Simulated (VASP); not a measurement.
All values below come from MS2 meta-GGA, VASP's PBE PAW potentials (set 64) (plane waves; VASP).

VASP input:

**INCAR**
```
EDIFF = 1E-7   ! SCF stop (eV)
SYSTEM = HfS2
ISMEAR = 0   ! Gaussian
IBRION = 2   ! conjugate gradients
EDIFFG = -0.01   ! ionic stop
LCHARG = .False.
LASPH = .True.   ! aspherical one-centre terms
LWAVE = .False.
ISIF = 4   ! ions and shape, fixed volume
SIGMA = 0.05   ! width (eV)
ENCUT = 520
NSW = 30
NELM = 100   ! most electronic steps
LREAL = .False.
LMIXTAU = .True.
PREC = Accurate
ALGO = Normal
METAGGA = MS2
LMAXMIX = 6
```

### KPOINTS
```
Automatic mesh
0
Gamma
7 7 4
0 0 0
```

File POSCAR:
```
HfS2
1
    1.7738665104    -3.0724267122     0.0000000000
    1.7738665104     3.0724267122     0.0000000000
    0.0000000000     0.0000000000     6.0690721974
Hf S
1 2
Direct
  1.0000000000   0.0000000000   0.0000000000
  0.3333330000   0.6666670000   0.2316593086
  0.6666670000   0.3333330000   0.7683406914
```

POTCAR, in this order: Hf_pv S (PBE.64 set). Program: vasp_std.

The resulting files:

File OUTCAR:
```
 ion  position               nearest neighbor table
   1  0.000  0.000  0.000-   2 2.48   3 2.48   3 2.48   2 2.48   3 2.48   2 2.48
   2  0.333  0.667  0.232-   1 2.48   1 2.48   1 2.48
   3  0.667  0.333  0.768-   1 2.48   1 2.48   1 2.48
  LATTYP: Found a hexagonal cell.
 ALAT       =     3.5477328392
 C/A-ratio  =     1.7106903119
 Subroutine PRICEL returns:
 Original cell was already a primitive cell.
 Subroutine GETGRP returns: Found 12 space group operations
The static configuration has the point symmetry D_3d.
The dynamic configuration has the point symmetry D_3d.
 Subroutine INISYM returns: Found 12 space group operations
 Subroutine IBZKPT returns following result:
 Found     28 irreducible k-points:

 Following reciprocal coordinates:
            Coordinates               Weight
  0.000000  0.000000  0.000000      1.000000
  0.142857  0.000000  0.000000      6.000000
  0.285714 -0.000000  0.000000      6.000000
  0.428571 -0.000000  0.000000      6.000000
  0.142857  0.142857  0.000000      6.000000
  0.285714  0.142857  0.000000     12.000000
  0.428571  0.142857  0.000000      6.000000
  0.285714  0.285714  0.000000      6.000000
  0.000000  0.000000  0.250000      2.000000
  0.142857  0.000000  0.250000      6.000000
  0.000000  0.142857  0.250000      6.000000
  0.285714 -0.000000  0.250000      6.000000
 -0.000000  0.285714  0.250000      6.000000
  0.428571 -0.000000  0.250000      6.000000
 -0.000000  0.428571  0.250000      6.000000
  0.142857  0.142857  0.250000     12.000000
  0.285714  0.142857  0.250000     12.000000
 -0.142857  0.428571  0.250000     12.000000
  0.428571  0.142857  0.250000     12.000000
  0.285714  0.285714  0.250000     12.000000
  0.000000  0.000000  0.500000      1.000000
  0.142857  0.000000  0.500000      6.000000
  0.285714 -0.000000  0.500000      6.000000
  0.428571 -0.000000  0.500000      6.000000
  0.142857  0.142857  0.500000      6.000000
  0.285714  0.142857  0.500000     12.000000
  0.428571  0.142857  0.500000      6.000000
  0.285714  0.285714  0.500000      6.000000
   k-points           NKPTS =     28   k-points in BZ     NKDIM =     28   number of bands    NBANDS=     15
   number of dos      NEDOS =    301   number of ions     NIONS =      3
   total plane-waves  NPLWV =  37632
   dimension x,y,z NGX =    28 NGY =   28 NGZ =   48
   dimension x,y,z NGXF=    56 NGYF=   56 NGZF=   96
   ions per type =               1   2
   PREC   = accura    normal or accurate (medium, high low for compatibility)
   ISTART =      0    job   : 0-new  1-cont  2-samecut
   ICHARG =      2    charge: 1-file 2-atom 10-const
   ISPIN  =      1    spin polarized calculation?
   LNONCOLLINEAR =      F non collinear calculations
   LSORBIT =      F    spin-orbit coupling
   INIWAV =      1    electr: 0-lowe 1-rand  2-diag
   ENCUT  =  520.0 eV  38.22 Ry    6.18 a.u.   6.60  6.60 11.28*2*pi/ulx,y,z
   NELM   =    100;   NELMIN=  2; NELMDL= -5     # of ELM steps
   EDIFF  = 0.1E-06   stopping-criterion for ELM
   LREAL  =      F    real-space projection
   NLSPLINE    = F    spline interpolate recip. space projectors
   LMAXMIX     =    6 max onsite mixed and CHGCAR
   VOSKOWN=      0    Vosko Wilk Nusair interpolation
   EDIFFG = -.1E-01   stopping-criterion for IOM
   NSW    =     30    number of steps for IOM
   NBLOCK =      1;   KBLOCK =     30    inner block; outer block
   IBRION =      2    ionic relax: 0-MD 1-quasi-New 2-CG
   NFREE  =      1    steps in history (QN), initial steepest desc. (CG)
   ISIF   =      4    stress and relaxation
   ISYM   =      2    0-nonsym 1-usesym 2-fastsym
   TEIN   =    0.0    initial temperature
   TEBEG  =    0.0;   TEEND  =   0.0 temperature during run
...
```

**OSZICAR**
```
...
DAV:   9    -0.155661460539E+02    0.10772E+00   -0.61738E-02  1085   0.318E+00    0.136E+01
DAV:  10    -0.156904577332E+02   -0.12431E+00   -0.49977E-01   840   0.749E+00    0.381E+00
DAV:  11    -0.157738406541E+02   -0.83383E-01   -0.65832E-02   952   0.265E+00    0.132E+00
DAV:  12    -0.157718589139E+02    0.19817E-02   -0.23669E-03  1162   0.431E-01    0.888E-01
DAV:  13    -0.157741152506E+02   -0.22563E-02   -0.19651E-03  1057   0.288E-01    0.169E+00
DAV:  14    -0.157782376915E+02   -0.41224E-02   -0.70566E-03  1050   0.617E-01    0.158E+00
DAV:  15    -0.157807715750E+02   -0.25339E-02   -0.17517E-03   917   0.473E-01    0.131E+00
DAV:  16    -0.157803669469E+02    0.40463E-03   -0.29475E-04  1022   0.195E-01    0.729E-01
DAV:  17    -0.157810850588E+02   -0.71811E-03   -0.12783E-03   969   0.389E-01    0.264E-01
DAV:  18    -0.157810896471E+02   -0.45883E-05   -0.29186E-04   928   0.178E-01    0.148E-01
DAV:  19    -0.157811500699E+02   -0.60423E-04   -0.83054E-05  1071   0.102E-01    0.244E-01
DAV:  20    -0.157811697338E+02   -0.19664E-04   -0.32395E-05   987   0.670E-02    0.126E-01
DAV:  21    -0.157811728528E+02   -0.31190E-05   -0.79178E-06  1248   0.284E-02    0.515E-02
DAV:  22    -0.157811720937E+02    0.75909E-06   -0.77478E-07  1149   0.792E-03    0.241E-02
DAV:  23    -0.157811728773E+02   -0.78361E-06   -0.47125E-07  1106   0.630E-03    0.466E-03
DAV:  24    -0.157811723729E+02    0.50443E-06   -0.11660E-07   714   0.364E-03    0.453E-03
DAV:  25    -0.157811735272E+02   -0.11543E-05   -0.88623E-08   672   0.349E-03    0.341E-03
DAV:  26    -0.157811730915E+02    0.43570E-06   -0.12149E-08   609   0.129E-03    0.160E-03
DAV:  27    -0.157811734251E+02   -0.33356E-06   -0.30914E-09   588   0.529E-04    0.712E-04
DAV:  28    -0.157811731827E+02    0.24241E-06   -0.16964E-09   511   0.502E-04    0.257E-04
DAV:  29    -0.157811733007E+02   -0.11796E-06   -0.27766E-10   504   0.173E-04    0.156E-04
DAV:  30    -0.157811731451E+02    0.15558E-06   -0.14268E-10   490   0.146E-04    0.739E-05
DAV:  31    -0.157811732357E+02   -0.90631E-07   -0.61926E-11   504   0.888E-05
   1 F= -.15781173E+02 E0= -.15781173E+02  d E =-.157812E+02
       N       E                     dE             d eps       ncg     rms          rms(c)
DAV:   1    -0.157883091522E+02   -0.71360E-02   -0.48887E+00   840   0.126E+01    0.323E+00
DAV:   2    -0.158292041935E+02   -0.40895E-01   -0.24604E-01   882   0.387E+00    0.189E+00
DAV:   3    -0.158314933056E+02   -0.22891E-02   -0.13781E-02  1100   0.996E-01    0.708E-01
DAV:   4    -0.158315715266E+02   -0.78221E-04   -0.22790E-03   952   0.394E-01    0.224E-01
DAV:   5    -0.158316855245E+02   -0.11400E-03   -0.61976E-04   889   0.293E-01    0.613E-02
DAV:   6    -0.158317921422E+02   -0.10662E-03   -0.16960E-04   966   0.159E-01    0.504E-02
DAV:   7    -0.158316401589E+02    0.15198E-03   -0.18891E-04   882   0.168E-01    0.431E-02
DAV:   8    -0.158318114841E+02   -0.17133E-03   -0.10210E-04   882   0.124E-01    0.107E-02
DAV:   9    -0.158318096111E+02    0.18730E-05   -0.15238E-05  1078   0.462E-02    0.704E-03
DAV:  10    -0.158318116231E+02   -0.20120E-05   -0.11369E-06  1099   0.987E-03    0.722E-03
DAV:  11    -0.158318124016E+02   -0.77853E-06   -0.28916E-06   903   0.222E-02    0.594E-03
DAV:  12    -0.158318132389E+02   -0.83728E-06   -0.42792E-07   903   0.679E-03    0.941E-04
DAV:  13    -0.158318131601E+02    0.78777E-07   -0.26627E-08   574   0.160E-03
   2 F= -.15831813E+02 E0= -.15831813E+02  d E =-.506399E-01
       N       E                     dE             d eps       ncg     rms          rms(c)
DAV:   1    -0.158147955680E+02    0.17018E-01   -0.21728E+00   840   0.841E+00    0.209E+00
DAV:   2    -0.158402127796E+02   -0.25417E-01   -0.11030E-01   875   0.259E+00    0.125E+00
DAV:   3    -0.158408373985E+02   -0.62462E-03   -0.54318E-03  1121   0.630E-01    0.508E-01
DAV:   4    -0.158408180711E+02    0.19327E-04   -0.10683E-03   959   0.256E-01    0.152E-01
DAV:   5    -0.158408722065E+02   -0.54135E-04   -0.24074E-04   854   0.187E-01    0.476E-02
DAV:   6    -0.158409062579E+02   -0.34051E-04   -0.66980E-05   952   0.991E-02    0.354E-02
DAV:   7    -0.158408522578E+02    0.54000E-04   -0.73324E-05   875   0.103E-01    0.253E-02
DAV:   8    -0.158409152472E+02   -0.62989E-04   -0.40198E-05   861   0.770E-02    0.862E-03
DAV:   9    -0.158409152218E+02    0.25401E-07   -0.28503E-06  1148   0.167E-02    0.361E-03
DAV:  10    -0.158409153754E+02   -0.15358E-06   -0.30199E-07  1015   0.472E-03    0.439E-03
DAV:  11    -0.158409153816E+02   -0.61732E-08   -0.34405E-07   896   0.676E-03
   3 F= -.15840915E+02 E0= -.15840915E+02  d E =-.597421E-01
       N       E                     dE             d eps       ncg     rms          rms(c)
DAV:   1    -0.158695809404E+02   -0.28666E-01   -0.15826E+00   840   0.892E+00    0.144E+00
DAV:   2    -0.158468141168E+02    0.22767E-01   -0.82978E-02  1057   0.220E+00    0.657E-01
DAV:   3    -0.158501083419E+02   -0.32942E-02   -0.13060E-02  1080   0.911E-01    0.376E-01
DAV:   4    -0.158491341546E+02    0.97419E-03   -0.20006E-03  1029   0.387E-01    0.196E-01
DAV:   5    -0.158497847246E+02   -0.65057E-03   -0.19673E-03   840   0.483E-01    0.120E-01
DAV:   6    -0.158497589663E+02    0.25758E-04   -0.63815E-04   854   0.263E-01    0.693E-02
DAV:   7    -0.158498844304E+02   -0.12546E-03   -0.27171E-04   854   0.188E-01    0.272E-02
DAV:   8    -0.158499361070E+02   -0.51677E-04   -0.17078E-05  1092   0.448E-02    0.132E-02
DAV:   9    -0.158499240939E+02    0.12013E-04   -0.29495E-06   966   0.166E-02    0.715E-03
DAV:  10    -0.158499322493E+02   -0.81554E-05   -0.22466E-06   924   0.161E-02    0.235E-03
DAV:  11    -0.158499268961E+02    0.53532E-05   -0.96144E-07   854   0.110E-02    0.106E-03
DAV:  12    -0.158499298899E+02   -0.29938E-05   -0.81594E-08   644   0.311E-03    0.635E-04
DAV:  13    -0.158499285778E+02    0.13121E-05   -0.13675E-08   455   0.116E-03    0.277E-04
DAV:  14    -0.158499296997E+02   -0.11219E-05   -0.71378E-09   441   0.978E-04    0.139E-04
DAV:  15    -0.158499291790E+02    0.52069E-06   -0.17258E-09   434   0.393E-04    0.877E-05
DAV:  16    -0.158499294548E+02   -0.27580E-06   -0.50947E-10   441   0.228E-04    0.551E-05
DAV:  17    -0.158499294473E+02    0.74742E-08   -0.17578E-10   434   0.145E-04
   4 F= -.15849929E+02 E0= -.15849929E+02  d E =-.901407E-02
       N       E                     dE             d eps       ncg     rms          rms(c)
DAV:   1    -0.158574934848E+02   -0.75640E-02   -0.50712E-01   840   0.505E+00    0.822E-01
DAV:   2    -0.158503751736E+02    0.71183E-02   -0.26453E-02  1064   0.125E+00    0.373E-01
DAV:   3    -0.158513484426E+02   -0.97327E-03   -0.41105E-03  1066   0.515E-01    0.211E-01
DAV:   4    -0.158510402263E+02    0.30822E-03   -0.65742E-04  1022   0.222E-01    0.110E-01
DAV:   5    -0.158512473282E+02   -0.20710E-03   -0.64825E-04   840   0.279E-01    0.670E-02
DAV:   6    -0.158512642383E+02   -0.16910E-04   -0.19891E-04   868   0.148E-01    0.386E-02
DAV:   7    -0.158512839570E+02   -0.19719E-04   -0.84494E-05   868   0.104E-01    0.147E-02
DAV:   8    -0.158513078962E+02   -0.23939E-04   -0.52042E-06  1099   0.245E-02    0.776E-03
DAV:   9    -0.158513016940E+02    0.62022E-05   -0.82321E-07  1008   0.866E-03    0.435E-03
DAV:  10    -0.158513068191E+02   -0.51251E-05   -0.74545E-07   910   0.917E-03    0.139E-03
DAV:  11    -0.158513034246E+02    0.33945E-05   -0.34545E-07   861   0.661E-03    0.833E-04
DAV:  12    -0.158513051784E+02   -0.17538E-05   -0.27348E-08   462   0.182E-03    0.456E-04
DAV:  13    -0.158513043834E+02    0.79502E-06   -0.53793E-09   448   0.714E-04    0.154E-04
DAV:  14    -0.158513049983E+02   -0.61498E-06   -0.21708E-09   462   0.519E-04    0.818E-05
DAV:  15    -0.158513046621E+02    0.33626E-06   -0.62535E-10   455   0.253E-04    0.452E-05
DAV:  16    -0.158513048054E+02   -0.14328E-06   -0.19141E-10   462   0.138E-04    0.295E-05
DAV:  17    -0.158513047702E+02    0.35122E-07   -0.48902E-11   462   0.759E-05
   5 F= -.15851305E+02 E0= -.15851305E+02  d E =-.103894E-01
```

### OUTCAR
```
------------------------ aborting loop because EDIFF is reached ----------------------------------------
  FORCE on cell =-STRESS in cart. coord.  units (eV):
  Direction    XX          YY          ZZ          XY          YZ          ZX
  --------------------------------------------------------------------------------------
  Total        0.5239707      0.5239706      0.5159238     -0.0000000     -0.0000000      0.0000000
  in kB       12.6900354     12.6900332     12.4951483     -0.0000000     -0.0000000      0.0000000
  external PRESSURE =      12.6250723 kB  Pullay stress =       0.0000000 kB
  volume of cell :       66.15
      direct lattice vectors                 reciprocal lattice vectors
     1.799577545 -3.116959471  0.000000000     0.277842987 -0.160412737 -0.000000000
     1.799577545  3.116959471 -0.000000000     0.277842987  0.160412737  0.000000000
     0.000000000 -0.000000000  5.896890318     0.000000000  0.000000000  0.169580906
 POSITION                                       TOTAL-FORCE (eV/Angst)
 -----------------------------------------------------------------------------------
      1.79958      3.11696      5.89689        -0.000000     -0.000000      0.000000
      1.79958      1.03899      1.44052         0.000000     -0.000000     -0.003595
      1.79958     -1.03899      4.45637         0.000000      0.000000      0.003595
 -----------------------------------------------------------------------------------
    total drift:                               -0.000000      0.000000      0.000000
  FREE ENERGIE OF THE ION-ELECTRON SYSTEM (eV)
  ---------------------------------------------------
  free  energy   TOTEN  =       -15.8513047702 eV

  energy  without entropy=      -15.8513047702  energy(sigma->0) =      -15.85130477

 reached required accuracy - stopping structural energy minimisation
```
(Selected blocks of OUTCAR.)

**CONTCAR**
```
HfS2
   1.00000000000000
     1.7995775449102027   -3.1169594709636543    0.0000000000000000
     1.7995775449102027    3.1169594709636543   -0.0000000000000000
     0.0000000000000000   -0.0000000000000000    5.8968903183382642
  Hf              S
     1     2
Direct
     0.0000000000000000    1.0000000000000000    1.0000000000000000
     0.3333330000000032    0.6666669999999968    0.2442852330218168
     0.6666669999999968    0.3333330000000032    0.7557147669781831
```

File OUTCAR:
```
 val. band max:        3.1141598609   @ k =   0.0000   0.0000   0.0000

 cond. band min:       4.3883233643   @ k =   0.4286  -0.0000   0.5000


 Fermi energy:         3.3562418977

 k-point     1 :       0.0000    0.0000    0.0000
  band No.  band energies     occupation
      1     -27.5434      2.00000
      2     -27.3990      2.00000
      3     -27.3990      2.00000
      4     -10.7079      2.00000
      5      -8.9449      2.00000
      6      -1.7827      2.00000
      7       0.2573      2.00000
      8       0.2573      2.00000
      9       3.0324      2.00000
     10       3.0324      2.00000
     11       3.1142      2.00000
     12       5.3017      0.00000
     13       5.3018      0.00000
     14       5.9475      0.00000
     15       9.0159      0.00000

 k-point     2 :       0.1429    0.0000    0.0000
  band No.  band energies     occupation
      1     -27.5341      2.00000
      2     -27.4430      2.00000
      3     -27.4086      2.00000
      4     -10.4628      2.00000
      5      -8.9863      2.00000
      6      -1.4824      2.00000
      7      -0.0004      2.00000
      8       0.3766      2.00000
      9       1.7497      2.00000
     10       2.5339      2.00000
     11       3.0952      2.00000
     12       5.2464      0.00000
     13       5.9076      0.00000
     14       6.2966      0.00000
     15       8.6295      0.00000

 k-point     3 :       0.2857   -0.0000    0.0000
  band No.  band energies     occupation
      1     -27.5413      2.00000
      2     -27.5115      2.00000
      3     -27.4300      2.00000
      4      -9.8687      2.00000
      5      -9.0647      2.00000
      6      -0.9121      2.00000
      7      -0.2243      2.00000
      8       0.0533      2.00000
      9       0.5635      2.00000
     10       1.9393      2.00000
     11       2.3991      2.00000
     12       4.8217      0.00000
     13       6.7424      0.00000
     14       7.0232      0.00000
     15       9.3949      0.00000
...
```

Unless said otherwise, spin-orbit coupling is left out, though it shifts the bands of the heavy elements here.

The compound is HfS2 in the 1T layered structure. This cell is one point of a volume scan, at 0.94 of the reference volume. Symmetry was kept, so distortions that lower it aren't found.
